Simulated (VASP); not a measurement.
# SrSi (Pm-3m) in VASP: a series of runs

SrSi is run at these levels: PBE; tasks: single point.

Program: VASP 6.6.1. These are calculated values, not measurements. Logs are shortened: lines on timing, memory, paths and dates and some standing lists are left out, and cuts for length are marked.

**1. The cell of the first run**

It takes space group Pm-3m (No. 221, cubic). The conventional cell has a = 3.758 Å, b = 3.758 Å, c = 3.758 Å, α = 90.00°, β = 90.00°, γ = 90.00°. Sr (site symmetry m-3m) has 8 Si at 3.25 Å and 6 Sr at 3.76 Å within 4.3 Å. Within 4.3 Å of Si (site symmetry m-3m) lie 8 Sr at 3.25 Å and 6 Si at 3.76 Å.

**2. Single point, PBE (26.53 Å³/atom)**

File INCAR:

```
SYSTEM = SrSi
PREC = Accurate
ENCUT = 500
EDIFF = 1E-6
ISMEAR = 0
SIGMA = 0.05
LREAL = .False.
LASPH = .True.
NELM = 120
ALGO = Normal
ISIF = 2
LWAVE = .False.
LCHARG = .False.
GGA = PE
NBANDS = 14
GGA_COMPAT = .False.
```

File KPOINTS:

```
Automatic mesh
0
Gamma
  10 10 10
  0 0 0
```

File POSCAR:

```
SrSi
1.0
    3.7575443887      0.0000000000      0.0000000000
    0.0000000000      3.7575443887      0.0000000000
    0.0000000000      0.0000000000      3.7575443887
Sr Si
1 1
Direct
    0.0000000000      0.0000000000      0.0000000000
    0.5000000000      0.5000000000      0.5000000000
```

Potentials or basis: VASP PAW PBE potentials, release 64 (Sr_sv, Si).

On the command line:

```sh
cat potpaw_PBE.64/Sr_sv/POTCAR potpaw_PBE.64/Si/POTCAR > POTCAR
mpirun -np 1 vasp_std > vasp.out
```

OUTCAR:

```text
SYSTEM = SrSi
   PREC = Accurate
   ENCUT = 500
   EDIFF = 1E-6
   ISMEAR = 0
   LREAL = .False.
   LASPH = .True.
   NELM = 120
   ISIF = 2
   GGA = PE

 ion  position               nearest neighbor table
   1  0.000  0.000  0.000-   2 3.25   2 3.25   2 3.25   2 3.25   2 3.25   2 3.25   2 3.25   2 3.25

   2  0.500  0.500  0.500-   1 3.25   1 3.25   1 3.25   1 3.25   1 3.25   1 3.25   1 3.25   1 3.25

  LATTYP: Found a simple cubic cell.
 ALAT       =     3.7575443887

  Lattice vectors:

 A1 = (   3.7575443887,   0.0000000000,   0.0000000000)
 A2 = (   0.0000000000,   3.7575443887,   0.0000000000)
 A3 = (   0.0000000000,   0.0000000000,   3.7575443887)

Analysis of symmetry for initial positions (statically):
=====================================================================
 Subroutine PRICEL returns:
 Original cell was already a primitive cell.

 Routine SETGRP: Setting up the symmetry group for a
 simple cubic supercell.

 Subroutine GETGRP returns: Found 48 space group operations
 (whereof 48 operations were pure point group operations)
 out of a pool of 48 trial point group operations.

The static configuration has the point symmetry O_h .

Analysis of symmetry for dynamics (positions and initial velocities):
=====================================================================
 Subroutine PRICEL returns:
 Original cell was already a primitive cell.

 Routine SETGRP: Setting up the symmetry group for a
 simple cubic supercell.

 Subroutine GETGRP returns: Found 48 space group operations
 (whereof 48 operations were pure point group operations)
 out of a pool of 48 trial point group operations.

The dynamic configuration has the point symmetry O_h .

 Subroutine INISYM returns: Found 48 space group operations
 (whereof 48 operations are pure point group operations),
 and found     1 'primitive' translations

----------------------------------------------------------------------------------------

                                     Primitive cell

  volume of cell :      53.0533

  direct lattice vectors                    reciprocal lattice vectors
     3.757544389  0.000000000  0.000000000     0.266131254  0.000000000  0.000000000
     0.000000000  3.757544389  0.000000000     0.000000000  0.266131254  0.000000000
     0.000000000  0.000000000  3.757544389     0.000000000  0.000000000  0.266131254

  length of vectors
     3.757544389  3.757544389  3.757544389     0.266131254  0.266131254  0.266131254

  position of ions in fractional coordinates (direct lattice)
[... 91 lines left out ...]
   NUPDOWN=      -1.0000    fix difference up-down
   EMIN   =  10.00;   EMAX   =-10.00  energy-range for DOS
   EFERMI =   0.00;   METHOD = LEGACY
   ISMEAR =     0;   SIGMA  =   0.05  broadening in eV -4-tet -1-fermi 0-gaus
   EFERMI_NEDOS =   21; number of points for ismear=-14 and -15
   IALGO  =     38    algorithm
   IMIX   =      4    mixing-type and parameters
     AMIX     =   0.40;   BMIX     =  1.00
     AMIX_MAG =   1.60;   BMIX_MAG =  1.00
  volume/ion in A,a.u.               =      26.53       179.01
  Fermi-wavevector in a.u.,A,eV,Ry     =   1.050058  1.984322 15.002087  1.102622
  Thomas-Fermi vector in A             =   2.185046
   LORBIT       =      0    0 simple, 1 ext, 2 COOP (PROOUT), +10 PAW based schemes
   GGA     = PE    functional components
   LHFCALC =     F    Hartree Fock is set to
   AEXX    =    0.0000 exact exchange contribution
   IVDW    =     0    specifies the selected vdW correction
   LEPSILON=     F    determine dielectric tensor
   LRPA    =     F    only Hartree local field effects (RPA)
 non-spin polarized calculation
 Gauss-broadening in eV      SIGMA  =   0.05
  energy-cutoff  :      500.00
  volume of cell :       53.05
 maximum number of plane-waves:      1376
 NGX is ok and might be reduce to    28
   NGX = 13   NGY = 13   NGZ = 13

 number of electron      14.0000001 magnetization

 Free energy of the ion-electron system (eV)
  ---------------------------------------------------
  ext. energy  EPLUGINS =         0.00000000
  ---------------------------------------------------
  free energy    TOTEN  =        -7.26171176 eV

  energy without entropy =       -7.25768364  energy(sigma->0) =       -7.25969770

 E-fermi :   4.2404     XC(G=0):  -9.3554

 val. band max:        4.2358977820   @ k =   0.1000   0.1000   0.1000
 cond. band min:       4.2469951182   @ k =   0.4000   0.1000   0.1000
 fundamental gap:      0.0110973362
 Fermi energy:         4.2403958619

 k-point     1 :       0.0000    0.0000    0.0000
  band No.  band energies     occupation
      1     -31.0233      2.00000
      2     -12.9341      2.00000
      3     -12.9341      2.00000
      4     -12.9341      2.00000
      5      -4.2919      2.00000
      6       4.9570      0.00000
      7       4.9570      0.00000
      8       5.5977      0.00000
      9       5.5977      0.00000
     10       5.5977      0.00000
     11       9.2029      0.00000
     12       9.8130      0.00000
     13       9.8130      0.00000
     14       9.8130      0.00000
[... 377 lines left out ...]
      1     -31.0000      2.00000
      2     -13.2196      2.00000
      3     -12.9466      2.00000
      4     -12.9385      2.00000
      5      -3.2638      2.00000
      6       2.0101      2.00000
      7       4.2801      0.26165
      8       4.7591      0.00000
      9       6.3109      0.00000
     10       8.4356      0.00000
     11       8.9108      0.00000
     12      10.3960      0.00000
     13      10.6533      0.00000
     14      11.5220      0.00000

 [... further k-points ...]

------------------------ aborting loop because EDIFF is reached ----------------------------------------

  FORCE on cell =-STRESS in cart. coord.  units (eV):
  Direction    XX          YY          ZZ          XY          YZ          ZX
  --------------------------------------------------------------------------------------
  -------------------------------------------------------------------------------------
  Total        0.5348504      0.5348504      0.5348504     -0.0000000     -0.0000000      0.0000000
  in kB       16.1521589     16.1521589     16.1521589     -0.0000000     -0.0000000      0.0000000
  external PRESSURE =      16.1521589 kB  Pullay stress =       0.0000000 kB

 VOLUME and BASIS-vectors are now :
 -----------------------------------------------------------------------------
  energy-cutoff  :      500.00
  volume of cell :       53.05
      direct lattice vectors                 reciprocal lattice vectors
     3.757544389  0.000000000  0.000000000     0.266131254  0.000000000  0.000000000
     0.000000000  3.757544389  0.000000000     0.000000000  0.266131254  0.000000000
     0.000000000  0.000000000  3.757544389     0.000000000  0.000000000  0.266131254

 POSITION                                       TOTAL-FORCE (eV/Angst)
 -----------------------------------------------------------------------------------
      0.00000      0.00000      0.00000         0.000000      0.000000      0.000000
      1.87877      1.87877      1.87877         0.000000      0.000000      0.000000
 -----------------------------------------------------------------------------------
    total drift:                               -0.000000      0.000000     -0.000000

  FREE ENERGIE OF THE ION-ELECTRON SYSTEM (eV)
  ---------------------------------------------------
  free  energy   TOTEN  =        -7.2617117565 eV

  energy  without entropy=       -7.2576836355  energy(sigma->0) =       -7.25969770
```

stdout:

```text
POSCAR found type information on POSCAR SrSi
 POSCAR found :  2 types and       2 ions
 scaLAPACK will be used
 LDA part: xc-table for (Slater+PW92), standard interpolation
 POSCAR, INCAR and KPOINTS ok, starting setup
 FFT: planning ... GRIDC
 FFT: planning ... GRID_SOFT
 FFT: planning ... GRID
 WAVECAR not read
 entering main loop
```

Run time: 44 s. Hardware: 1 thread of Intel Xeon (Emerald Rapids), shared host; peak memory 0.18 GiB.

Results:

```yaml
Free_energy: -7.2617 eV
Pressure: 1.6 GPa
Band_gap_on_the_k_mesh: zero (bands 7 and 8 overlap by 3.64 eV)
```

**3. Single point, PBE (28.23 Å³/atom)**

This run uses another cell than the first one, of 28.23 Å³/atom.

File INCAR:

```
SYSTEM = SrSi
PREC = Accurate ; ENCUT = 500
EDIFF = 1E-6 ; ISMEAR = 0
SIGMA = 0.05 ; LREAL = .FALSE.
LASPH = .TRUE. ; NELM = 120
ALGO = Normal ; ISIF = 2
LWAVE = .FALSE. ; LCHARG = .FALSE.
GGA = PE ; NBANDS = 14
GGA_COMPAT = .FALSE.
```

File KPOINTS:

```
Automatic mesh
0
G
  10 10 10
  0 0 0
```

File POSCAR:

```
SrSi
1.0
    3.8364559826      0.0000000000      0.0000000000
    0.0000000000      3.8364559826      0.0000000000
    0.0000000000      0.0000000000      3.8364559826
Sr Si
1 1
Direct
    0.0000000000      0.0000000000      0.0000000000
    0.5000000000      0.5000000000      0.5000000000
```

Potentials or basis: VASP PAW PBE potentials, release 64 (Sr_sv, Si).

On the command line:

```sh
cat potpaw_PBE.64/Sr_sv/POTCAR potpaw_PBE.64/Si/POTCAR > POTCAR
mpirun -np 1 vasp_std > vasp.out
```

Run time: 30 s. Hardware: 1 thread of Intel Xeon 8481C, shared host; peak memory 0.18 GiB.

The run converged. Its results:

```
Free energy            : -7.2710 eV
Pressure               : -0.7 GPa
Band gap on the k mesh : zero (bands 7 and 8 overlap by 3.39 eV)
```

Levels at points of the mesh, in eV from the Fermi level:
```csv
k point,band 3,band 4,band 5,band 6,band 7,band 8,band 9,band 10,band 11,band 12
"(0.00, 0.00, 0.00)",-17.33,-17.33,-8.32,0.83,0.83,1.24,1.24,1.24,4.36,5.38
"(0.50, 0.00, 0.00)",-17.30,-17.30,-6.88,-3.53,0.56,0.56,2.06,5.07,6.00,6.02
"(0.50, 0.50, 0.00)",-17.62,-17.27,-6.68,-1.64,-1.64,0.67,2.18,3.42,3.42,4.11
"(0.50, 0.50, 0.50)",-17.56,-17.56,-5.49,-2.40,-2.40,-2.40,4.12,4.12,4.12,7.42
```
